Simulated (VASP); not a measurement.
Computed with PBE GGA, VASP's PBE PAW potentials (set 64) (plane waves; VASP).

Input for VASP

KPOINTS:
```
kpoints
0
gamma
  4 4 4
0 0 0
```

**INCAR**
```
GGA = PE   ! PBE
SYSTEM = SiMo3
EDIFFG = -0.01
PREC = Accurate
LCHARG = .False.
NSW = 50   ! most ionic steps
ALGO = Normal
SIGMA = 0.5   ! width (eV)
LWAVE = .False.
LASPH = .True.   ! aspherical one-centre terms
NELM = 100
ISMEAR = -1
EDIFF = 1E-04
ENCUT = 210
LMAXMIX = 4   ! l cut-off of mixed one-centre charges
LREAL = .False.   ! projection in real space or not
IBRION = 2   ! conjugate gradients
ISIF = 3
```

File POSCAR:
```
SiMo3
1
    4.9517990000     0.0000000000     0.0000000000
    0.0000000000     4.9517990000     0.0000000000
    0.0000000000     0.0000000000     4.9517990000
Si Mo
2 6
Direct
  0.5000000000   0.5000000000   0.5000000000
  0.0000000000   0.0000000000   0.0000000000
  0.0000000000   0.5000000000   0.2500000000
  0.0000000000   0.5000000000   0.7500000000
  0.2500000000   0.0000000000   0.5000000000
  0.7500000000   0.0000000000   0.5000000000
  0.5000000000   0.2500000000   0.0000000000
  0.5000000000   0.7500000000   0.0000000000
```

POTCAR, in this order: Si Mo_sv (PBE.64 set). Program: vasp_std.

At this cut-off the stress carries a Pulay error, which pulls relaxed volumes low. Gaps are read on the run's mesh, which can miss a band edge. Energy and stress use the plane-wave basis of the starting cell.

Problem. What does the run give for the energy per atom (σ→0), volume per atom, band gap (on the k-mesh)?

Solution. 
```yaml
energy per atom (σ→0): -9.951 eV/atom
band gap (on the k-mesh): none (metal, semimetal or under 0.01 eV)
volume_per_atom: 13.90 Å³/atom
```

OSZICAR:
```
...
   7 F= -.81568918E+02 E0= -.79588486E+02  d E =0.389788E-02
       N       E                     dE             d eps       ncg     rms          rms(c)
DAV:   1    -0.816076463670E+02   -0.38674E-01   -0.96269E-01  1135   0.648E+00    0.223E+00
DAV:   2    -0.815751528008E+02    0.32494E-01   -0.10515E-01  1128   0.173E+00    0.321E-01
DAV:   3    -0.815735834517E+02    0.15693E-02   -0.96390E-03  1273   0.501E-01    0.296E-01
DAV:   4    -0.815736790499E+02   -0.95598E-04   -0.21814E-03   931   0.119E-01    0.539E-02
DAV:   5    -0.815736286387E+02    0.50411E-04   -0.30767E-04   930   0.758E-02
   8 F= -.81573629E+02 E0= -.79609042E+02  d E =-.813255E-03
```

The structure comes from a computed database's SiMo3 entry; how it stands against other phases isn't given here. This run relaxes it. Symmetry was kept, so distortions that lower it aren't found. The k-mesh is coarse (spacing up to 0.33 per Å, 2π included), so the numbers may not be converged in it. The run is one of a series of settings (EDIFF = 1E-04, EDIFFG = -0.01, ENCUT = 210, IBRION = 2, ISIF = 3, ISMEAR = -1, NSW = 50, SIGMA = 0.5, KPOINTS 4×4×4 Γ-centred mesh against the base run), some of them coarse on purpose. VASP warned that the highest band is occupied, so more bands are needed.
